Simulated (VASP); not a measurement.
Here is the system:

```
CELL_PARAMETERS angstrom
      2.74952     0.00000     0.00000
     -1.37476     2.38115     0.00000
      0.00000     0.00000     8.88432
ATOMIC_POSITIONS crystal
  Re 0.00000 0.00000 0.00000
  Re 0.00000 0.00000 0.50000
  Re 0.33333 0.66667 0.25000
  Re 0.66667 0.33333 0.75000
```

These are PBE GGA, VASP's PBE PAW potentials (set 64) (plane waves; VASP) values and carry that method's errors. Run with 420 eV cut-off, 15×15×5 Γ-centred mesh, Gaussian smearing of 0.27 eV, potentials Re.

Energy and stress use the plane-wave basis of the starting cell.

**Question.** The ions, cell shape and volume are relaxed. Which structure does the run end with?

**Answer.** 
```
CELL_PARAMETERS angstrom
      2.77657     0.00000     0.00000
     -1.38829     2.40458     0.00000
      0.00000     0.00000     8.94573
ATOMIC_POSITIONS crystal
  Re 0.00000 0.00000 0.00000
  Re 0.00000 0.00000 0.50000
  Re 0.33333 0.66667 0.25000
  Re 0.66667 0.33333 0.75000
```
Space group P6_3/mmc (194), at a tolerance of 0.03 Å.

**Question.** How do energy and volume change from the first to the last step?

**Answer.** The energy (σ→0) changes by -12.0 meV/atom and the volume by +2.7 %, in 9 ionic steps.

```tsv
step	E(σ→0) (eV)	max force (eV/Å)	pressure (GPa)	volume (Å³)
1	-49.6467	0.000	10.46	58.17
2	-48.9489	0.000	-31.34	66.53
3	-49.6943	0.000	-0.51	59.81
4	-49.6946	0.000	-0.04	59.74
5	-49.6946	0.000	0.16	59.70
6	-49.6946	0.000	0.19	59.70
7	-49.6947	0.000	0.17	59.70
8	-49.6944	0.000	-0.50	59.81
9	-49.6947	0.000	0.02	59.73
```

The structure is a double-hcp (four-layer) stacking of Re from a computed database, not the ordinary two-layer hcp structure of rhenium metal; their energies aren't compared here. This run relaxes it. Symmetry was kept, so distortions that lower it aren't found. The run is one of a series of settings (EDIFF = 1E-09, EDIFFG = -0.005, ENCUT = 420, IBRION = 2, ISIF = 3, NSW = 50, KPOINTS 15×15×5 Γ-centred mesh against the base run), some of them coarse on purpose. VASP warned that the highest band is occupied, so more bands are needed.
